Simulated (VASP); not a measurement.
Level of theory: PBEsol GGA, VASP's PBE PAW potentials (set 64) (plane waves; VASP).

Input for VASP

**POSCAR**
```
CuPt
4.5160490
  0.2989489640   0.1725982951   0.9385304211
 -0.2989489640   0.1725982951   0.9385304211
  0.0000000000  -0.3451965902   0.9385304211
Cu Pt
1 1
direct
  0.0000000000   0.0000000000   0.0000000000
  0.5000000000   0.5000000000   0.5000000000
```

INCAR:
```
ALGO=Normal
EDIFF=1E-7
ENCUT=400
GGA=PS
ISIF=2
ISMEAR=-5
LASPH=T
LCHARG=T
LMAXMIX=6
LORBIT=11
LREAL=F
LWAVE=F
NEDOS=601
NELM=100
PREC=Accurate
SYSTEM=CuPt
```

File KPOINTS:
```
Automatic mesh
0
Gamma
18 18 18
0 0 0
```

POTCAR, in this order: Cu Pt (PBE.64 set). Program: vasp_std.

Unless said otherwise, spin-orbit coupling is left out, though it shifts the bands of the heavy elements here.

Question: Predict the energy per atom (σ→0), band gap (on the k-mesh).

Answer: 
```json
{
 "energy per atom (σ→0)": "-5.794 eV/atom",
 "band gap (on the k-mesh)": "none (metal, semimetal or under 0.01 eV)"
}
```

**OSZICAR**
```
...
DAV:   9    -0.115873243382E+02    0.13495E-01   -0.47248E-02 22518   0.831E+00    0.358E-01
DAV:  10    -0.115873083738E+02    0.15964E-04   -0.76028E-03 25206   0.291E+00    0.139E-01
DAV:  11    -0.115870670179E+02    0.24136E-03   -0.22630E-03 20060   0.199E+00    0.791E-02
DAV:  12    -0.115870255356E+02    0.41482E-04   -0.32265E-04 20772   0.762E-01    0.886E-03
DAV:  13    -0.115870266418E+02   -0.11062E-05   -0.13056E-05 20138   0.376E-02    0.630E-03
DAV:  14    -0.115870261500E+02    0.49175E-06   -0.49750E-07 18882   0.273E-02    0.216E-03
DAV:  15    -0.115870262226E+02   -0.72570E-07   -0.80060E-08  9746   0.936E-03
   1 F= -.11587026E+02 E0= -.11587026E+02  d E =0.000000E+00
```

The structure was generated in the CuPt type (L1₁, R-3m), which is the known ordered phase of CuPt. It was relaxed first. The electron count is odd and the run is not spin-polarised, which forces a metal.
